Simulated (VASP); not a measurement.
The system is Ho4Ti.

```
Ho Ti
1.0
     4.75666    0.00000    0.00000
    -2.37833    4.11939    0.00000
     0.00000    0.00000    5.59041
Ho Ti
4 1
Cartesian
  0.0000 2.7463 1.3740
  0.0000 2.7463 4.2164
  2.3783 1.3731 4.2164
  2.3783 1.3731 1.3740
  0.0000 0.0000 0.0000
```

The cell was built from a structure type or drawn by symmetry, and may not be a known phase.

- Program: VASP 6.6.1
- Task: relaxation of cell and atoms
- Functional: PBE
- Potentials or basis: VASP PAW PBE potentials, release 64 (Ho_3, Ti_sv), 4f in core
- Cutoff: 500 eV
- k mesh: 4 × 4 × 3
- Occupations: gaussian, width 0.2 eV
- Spin: no spin polarisation

At the start: pressure 24.5 GPa; volume 21.91 Å³/atom.

Problem. How do energy, volume and symmetry change on relaxing?

Solution. Over 6 steps the energy falls by 562.6 meV/atom and the volume is 31.75 Å³/atom (+44.9 %); space group P6/mmm (No. 191, to 0.1 Å) before and after.

The path:
```tsv
step	energy change (eV)	largest force (eV/Å)	pressure (GPa)	volume (Å³)
1	0.0000	0.5487	24.47	109.54
2	-2.6078	0.5593	-2.79	171.60
3	-2.7534	0.4351	0.41	155.23
4	-2.7546	0.4491	0.05	156.71
5	-2.7885	0.2973	-0.03	157.47
6	-2.8129	0.0597	-0.15	158.76
```

Final structure:
```yaml
crystal:
  lattice:
    - [5.33314, 0.00000, 0.00000]
    - [-2.66657, 4.61863, 0.00000]
    - [0.00000, 0.00000, 6.44539]
  atoms:
    - { symbol: Ho, position: [0.33333, 0.66667, 0.24093] }
    - { symbol: Ho, position: [0.33333, 0.66667, 0.75907] }
    - { symbol: Ho, position: [0.66667, 0.33333, 0.75907] }
    - { symbol: Ho, position: [0.66667, 0.33333, 0.24093] }
    - { symbol: Ti, position: [0.00000, 0.00000, 0.00000] }
```

Caveat: the k points lie up to 0.34 Å⁻¹ apart in the final cell; the electronic state changed during the relaxation; the volume moved by over 15 % at a fixed basis, so the end points are rough; the relaxation stopped at a loose force limit of 0.08 eV/Å, so its end isn't a converged minimum.

Timing: the PBE cell relaxation behind this (5 atoms in its input) took 3.9 min of wall time on one MPI rank of Intel Xeon 6975P-C (Granite Rapids). Launch command: `mpirun -np 1 vasp_std > vasp.out`. The host was shared with other jobs, which can slow a run.
